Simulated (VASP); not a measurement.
A convergence study with VASP on Sn (diamond): a few settings are varied, all else stays as given below, so the limit is that of these other settings. The cell's lengths are 1 % over those of the tabulated start and one atom is moved, so it is off equilibrium.

```
Sn
1.0
    0.00000     3.27694     3.27694
    3.27694     0.00000     3.27694
    3.27694     3.27694     0.00000
Sn
2
Direct
  0.00000   0.00000   0.00000
  0.24075   0.25925   0.25925
```

Level of theory: LDA (Ceperley-Alder, Perdew-Zunger), VASP's LDA PAW potentials (set 64) (plane waves; VASP). The last row used: 550 eV cut-off, 6×6×6 Γ-centred mesh, Gaussian smearing of 0.050 eV, potentials Sn_d.

```csv
setting,E (eV/atom),pressure (GPa),largest force (eV/Å),electronic steps
"ALGO = Normal, EDIFF = 1E-2",-4.4410,-2.89,0.435,8
"ALGO = Normal, EDIFF = 1E-3",-4.4411,-2.23,0.431,8
"ALGO = Normal, EDIFF = 1E-4",-4.4411,-1.86,0.429,9
"ALGO = Normal, EDIFF = 1E-5",-4.4411,-1.37,0.429,10
"ALGO = Normal, EDIFF = 1E-6",-4.4411,-1.41,0.429,11
"ALGO = Normal, EDIFF = 1E-7",-4.4411,-1.43,0.429,12
"ALGO = Normal, EDIFF = 1E-8",-4.4411,-1.42,0.429,13
"ALGO = Normal, EDIFF = 1E-9",-4.4411,-1.42,0.429,13
"ALGO = Fast, EDIFF = 1E-2",-4.4410,-3.02,0.436,8
"ALGO = Fast, EDIFF = 1E-3",-4.4411,-0.74,0.432,9
"ALGO = Fast, EDIFF = 1E-4",-4.4411,-1.36,0.430,10
"ALGO = Fast, EDIFF = 1E-5",-4.4411,-1.47,0.429,12
"ALGO = Fast, EDIFF = 1E-6",-4.4411,-1.48,0.429,13
"ALGO = Fast, EDIFF = 1E-7",-4.4411,-1.43,0.429,15
"ALGO = Fast, EDIFF = 1E-8",-4.4411,-1.42,0.429,17
"ALGO = Fast, EDIFF = 1E-9",-4.4411,-1.42,0.429,19
"ALGO = All, EDIFF = 1E-2",-4.4397,-2.41,0.420,8
"ALGO = All, EDIFF = 1E-3",-4.4410,-1.60,0.430,10
"ALGO = All, EDIFF = 1E-4",-4.4411,-1.36,0.429,12
"ALGO = All, EDIFF = 1E-5",-4.4411,-1.41,0.429,14
"ALGO = All, EDIFF = 1E-6",-4.4411,-1.43,0.429,16
"ALGO = All, EDIFF = 1E-7",-4.4411,-1.42,0.429,18
"ALGO = All, EDIFF = 1E-8",-4.4411,-1.42,0.429,20
"ALGO = All, EDIFF = 1E-9",-4.4411,-1.42,0.429,22
```

Left out are rungs that failed or repeat a setting and relaxations that didn't move; long series are thinned to 24 rows.

The compound is Sn in the diamond structure, grey tin, stable below 13 °C. The cell was not relaxed at this level, it is distorted from the ideal structure.
